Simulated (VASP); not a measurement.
Level of theory: PBE GGA, VASP's PBE PAW potentials (set 64) (plane waves; VASP 6.6.1).

Input for VASP

INCAR:
```
SYSTEM = PtTe2
PREC = Accurate
ENCUT = 480
EDIFF = 1E-7
NELM = 100
ALGO = Normal
LREAL = .FALSE.
LASPH = .TRUE.
ISMEAR = 1
SIGMA = 0.1
GGA = PE
LMAXMIX = 6
LWAVE = .FALSE.
LCHARG = .FALSE.
ISIF = 3
IBRION = 2
NSW = 40
EDIFFG = -0.01
PSTRESS = 20
```

### KPOINTS
```
Automatic mesh
0
Gamma
8 8 6
```

POSCAR:
```
PtTe2
1.0
  2.0420442713  -3.5369240368   0.0000000000
  2.0420442713   3.5369240368   0.0000000000
  0.0000000000   0.0000000000   5.3828961505
Te Pt
2 1
Cartesian
  2.0420442713   1.1789770369   1.3632383518
  2.0420442713  -1.1789770369   4.0196577987
  2.0420442713  -3.5369240368   0.0000000000
```

POTCAR, in this order: Te Pt (PBE.64 set). Program: vasp_std.

The resulting files:

File OSZICAR:
```
...
DAV:   9    -0.135623576435E+02   -0.30877E-06   -0.14266E-07  1240   0.327E-03    0.390E-03
DAV:  10    -0.135623577703E+02   -0.12680E-06   -0.32642E-08   785   0.145E-03    0.150E-03
DAV:  11    -0.135623577744E+02   -0.40736E-08   -0.99566E-09   764   0.960E-04
   4 F= -.12616912E+02 E0= -.12616838E+02  d E =-.565790E-02
       N       E                     dE             d eps       ncg     rms          rms(c)
DAV:   1    -0.136283570515E+02   -0.65999E-01   -0.34756E+00  1542   0.135E+01    0.201E+00
DAV:   2    -0.135766871492E+02    0.51670E-01   -0.44634E-01  1535   0.645E+00    0.114E+00
DAV:   3    -0.135613205006E+02    0.15367E-01   -0.40241E-02  1612   0.213E+00    0.329E-01
DAV:   4    -0.135586327404E+02    0.26878E-02   -0.19093E-02  1682   0.818E-01    0.350E-01
DAV:   5    -0.135583854915E+02    0.24725E-03   -0.10596E-03  1745   0.294E-01    0.387E-01
DAV:   6    -0.135584256333E+02   -0.40142E-04   -0.55655E-05  1767   0.636E-02    0.236E-01
DAV:   7    -0.135583273650E+02    0.98268E-04   -0.33419E-04  1591   0.157E-01    0.283E-02
DAV:   8    -0.135583301872E+02   -0.28222E-05   -0.25546E-05  1794   0.370E-02    0.359E-02
DAV:   9    -0.135583307827E+02   -0.59555E-06   -0.12800E-06  1878   0.101E-02    0.191E-02
DAV:  10    -0.135583316343E+02   -0.85156E-06   -0.44413E-07  1752   0.523E-03    0.472E-03
DAV:  11    -0.135583315961E+02    0.38198E-07   -0.57414E-08   771   0.222E-03
   5 F= -.12628397E+02 E0= -.12628581E+02  d E =-.171427E-01
       N       E                     dE             d eps       ncg     rms          rms(c)
DAV:   1    -0.137955087000E+02   -0.23718E+00   -0.14261E+01  1521   0.276E+01    0.395E+00
DAV:   2    -0.135841409659E+02    0.21137E+00   -0.19375E+00  1549   0.130E+01    0.236E+00
DAV:   3    -0.135190275033E+02    0.65113E-01   -0.17740E-01  1640   0.446E+00    0.666E-01
DAV:   4    -0.135081773826E+02    0.10850E-01   -0.70724E-02  1626   0.156E+00    0.743E-01
DAV:   5    -0.135075123314E+02    0.66505E-03   -0.37405E-03  1829   0.528E-01    0.792E-01
DAV:   6    -0.135076565020E+02   -0.14417E-03   -0.20269E-04  1705   0.120E-01    0.461E-01
DAV:   7    -0.135074436546E+02    0.21285E-03   -0.80123E-04  1598   0.242E-01    0.597E-02
DAV:   8    -0.135074483869E+02   -0.47324E-05   -0.69246E-05  1857   0.573E-02    0.663E-02
DAV:   9    -0.135074492555E+02   -0.86856E-06   -0.27192E-06  1878   0.139E-02    0.337E-02
DAV:  10    -0.135074505795E+02   -0.13240E-05   -0.13015E-06  1766   0.917E-03    0.683E-03
DAV:  11    -0.135074504273E+02    0.15223E-06   -0.12200E-07   855   0.319E-03    0.402E-03
DAV:  12    -0.135074504098E+02    0.17432E-07   -0.20740E-08   750   0.104E-03
   6 F= -.12608873E+02 E0= -.12608820E+02  d E =0.238125E-02
       N       E                     dE             d eps       ncg     rms          rms(c)
DAV:   1    -0.137304288049E+02   -0.22298E+00   -0.91973E+00  1500   0.225E+01    0.318E+00
DAV:   2    -0.135929414147E+02    0.13749E+00   -0.10184E+00  1570   0.102E+01    0.188E+00
DAV:   3    -0.135623306797E+02    0.30611E-01   -0.92777E-02  1731   0.305E+00    0.600E-01
DAV:   4    -0.135539687763E+02    0.83619E-02   -0.30948E-02  1626   0.102E+00    0.505E-01
DAV:   5    -0.135538095504E+02    0.15923E-03   -0.25953E-03  1892   0.400E-01    0.545E-01
DAV:   6    -0.135538783568E+02   -0.68806E-04   -0.33371E-04  1591   0.172E-01    0.229E-01
DAV:   7    -0.135538530377E+02    0.25319E-04   -0.11045E-04  1715   0.867E-02    0.466E-02
DAV:   8    -0.135538527193E+02    0.31839E-06   -0.14657E-05  1829   0.240E-02    0.155E-02
DAV:   9    -0.135538527949E+02   -0.75610E-07   -0.97763E-07  1745   0.871E-03
   7 F= -.12629642E+02 E0= -.12629886E+02  d E =-.183870E-01
       N       E                     dE             d eps       ncg     rms          rms(c)
DAV:   1    -0.135532985348E+02    0.55418E-03   -0.91654E-02  1528   0.222E+00    0.319E-01
DAV:   2    -0.135519049282E+02    0.13936E-02   -0.11405E-02  1549   0.105E+00    0.188E-01
DAV:   3    -0.135515383483E+02    0.36658E-03   -0.10110E-03  1668   0.330E-01    0.545E-02
DAV:   4    -0.135514633563E+02    0.74992E-04   -0.41362E-04  1661   0.119E-01    0.526E-02
DAV:   5    -0.135514601017E+02    0.32546E-05   -0.24839E-05  1822   0.432E-02    0.582E-02
DAV:   6    -0.135514606055E+02   -0.50376E-06   -0.15560E-06  1656   0.108E-02    0.326E-02
DAV:   7    -0.135514589828E+02    0.16227E-05   -0.41177E-06  1612   0.166E-02    0.353E-03
DAV:   8    -0.135514590453E+02   -0.62467E-07   -0.31901E-07  1605   0.403E-03
   8 F= -.12629779E+02 E0= -.12630034E+02  d E =-.185242E-01
       N       E                     dE             d eps       ncg     rms          rms(c)
DAV:   1    -0.135902848922E+02   -0.38826E-01   -0.55398E-01  1563   0.651E+00    0.114E+00
DAV:   2    -0.135680031122E+02    0.22282E-01   -0.17238E-01  1535   0.417E+00    0.747E-01
DAV:   3    -0.135617537753E+02    0.62493E-02   -0.20101E-02  1549   0.144E+00    0.305E-01
DAV:   4    -0.135608615302E+02    0.89225E-03   -0.28748E-03  1591   0.290E-01    0.127E-01
DAV:   5    -0.135606470147E+02    0.21452E-03   -0.76437E-04  1731   0.212E-01    0.153E-01
DAV:   6    -0.135606637457E+02   -0.16731E-04   -0.10645E-04  1605   0.968E-02    0.693E-02
DAV:   7    -0.135606522198E+02    0.11526E-04   -0.25702E-05  1535   0.498E-02    0.348E-02
DAV:   8    -0.135606521798E+02    0.40031E-07   -0.51785E-06  1724   0.143E-02    0.868E-03
DAV:   9    -0.135606523516E+02   -0.17187E-06   -0.23801E-07  1184   0.378E-03    0.119E-03
DAV:  10    -0.135606523526E+02   -0.97816E-09   -0.35103E-08   764   0.139E-03
   9 F= -.12626441E+02 E0= -.12626689E+02  d E =0.333739E-02
       N       E                     dE             d eps       ncg     rms          rms(c)
DAV:   1    -0.135721020457E+02   -0.11450E-01   -0.32407E-01  1570   0.499E+00    0.881E-01
DAV:   2    -0.135592718104E+02    0.12830E-01   -0.10661E-01  1535   0.321E+00    0.569E-01
DAV:   3    -0.135553779805E+02    0.38938E-02   -0.12093E-02  1542   0.114E+00    0.213E-01
DAV:   4    -0.135548768349E+02    0.50115E-03   -0.19433E-03  1591   0.244E-01    0.812E-02
DAV:   5    -0.135547594225E+02    0.11741E-03   -0.46269E-04  1717   0.171E-01    0.113E-01
DAV:   6    -0.135547721691E+02   -0.12747E-04   -0.46169E-05  1612   0.622E-02    0.600E-02
DAV:   7    -0.135547659832E+02    0.61858E-05   -0.14124E-05  1556   0.363E-02    0.282E-02
DAV:   8    -0.135547653584E+02    0.62480E-06   -0.26645E-06  1759   0.106E-02    0.650E-03
DAV:   9    -0.135547651434E+02    0.21506E-06   -0.28492E-07  1216   0.452E-03    0.170E-03
DAV:  10    -0.135547651660E+02   -0.22632E-07   -0.27703E-08   757   0.121E-03
  10 F= -.12630139E+02 E0= -.12630394E+02  d E =-.360604E-03
       N       E                     dE             d eps       ncg     rms          rms(c)
DAV:   1    -0.135548249181E+02   -0.59775E-04   -0.12660E-05  1563   0.313E-02    0.556E-03
DAV:   2    -0.135548243186E+02    0.59955E-06   -0.42941E-06  1535   0.206E-02    0.395E-03
DAV:   3    -0.135548241385E+02    0.18007E-06   -0.48202E-07  1484   0.712E-03    0.121E-03
DAV:   4    -0.135548240543E+02    0.84239E-07   -0.67439E-08   750   0.150E-03
  11 F= -.12630139E+02 E0= -.12630394E+02  d E =-.360518E-03
       N       E                     dE             d eps       ncg     rms          rms(c)
DAV:   1    -0.135548450349E+02   -0.20896E-04   -0.79914E-03  1528   0.645E-01    0.644E-02
DAV:   2    -0.135547463989E+02    0.98636E-04   -0.21966E-04  1668   0.106E-01    0.364E-02
DAV:   3    -0.135547256058E+02    0.20793E-04   -0.50120E-05  1850   0.566E-02    0.167E-02
DAV:   4    -0.135547217281E+02    0.38777E-05   -0.12856E-05  1689   0.287E-02    0.993E-03
DAV:   5    -0.135547216256E+02    0.10253E-06   -0.19914E-06  1605   0.121E-02    0.341E-03
DAV:   6    -0.135547216384E+02   -0.12794E-07   -0.14187E-07   863   0.284E-03
  12 F= -.12630197E+02 E0= -.12630456E+02  d E =-.573077E-04
```

OUTCAR:
```
------------------------ aborting loop because EDIFF is reached ----------------------------------------
  FORCE on cell =-STRESS in cart. coord.  units (eV):
  Direction    XX          YY          ZZ          XY          YZ          ZX
  --------------------------------------------------------------------------------------
  Total        0.9198376      0.9198374      0.9352835      0.0000000     -0.0000000      0.0000000
  in kB       19.8985982     19.8985927     20.2327358      0.0000000     -0.0000000      0.0000000
  external PRESSURE =       0.0099756 kB  Pullay stress =      20.0000000 kB
  volume of cell :       74.06
      direct lattice vectors                 reciprocal lattice vectors
     2.035761144 -3.526041244  0.000000000     0.245608382 -0.141802085  0.000000000
     2.035761144  3.526041244 -0.000000000     0.245608382  0.141802085 -0.000000000
     0.000000000  0.000000000  5.158875695     0.000000000  0.000000000  0.193840685
  FREE ENERGIE OF THE ION-ELECTRON SYSTEM (eV)
  ---------------------------------------------------
  free  energy   TOTEN  =       -13.5547216384 eV

  energy  without entropy=      -13.5554985354  energy(sigma->0) =      -13.55498060
  enthalpy is  TOTEN    =       -12.6301965916 eV   P V=        0.9245250468

 reached required accuracy - stopping structural energy minimisation
```
(Selected blocks of OUTCAR.)

File CONTCAR:
```
PtTe2
   1.00000000000000
     2.0357611443950545   -3.5260412441867932    0.0000000000000000
     2.0357611443950545    3.5260412441867932   -0.0000000000000000
     0.0000000000000000    0.0000000000000001    5.1588756952722568
  Te              Pt
     2     1
Direct
     0.3333330000000032    0.6666669999999968    0.2631285241853060
     0.6666669999999968    0.3333330000000032    0.7368714758146941
     0.0000000000000000    0.0000000000000000    0.0000000000000000
```

Energy and stress use the plane-wave basis of the starting cell.

The compound is PtTe2 in the 1T layered structure. This run relaxes it under an external pressure of 2 GPa. Symmetry was kept, so distortions that lower it aren't found.
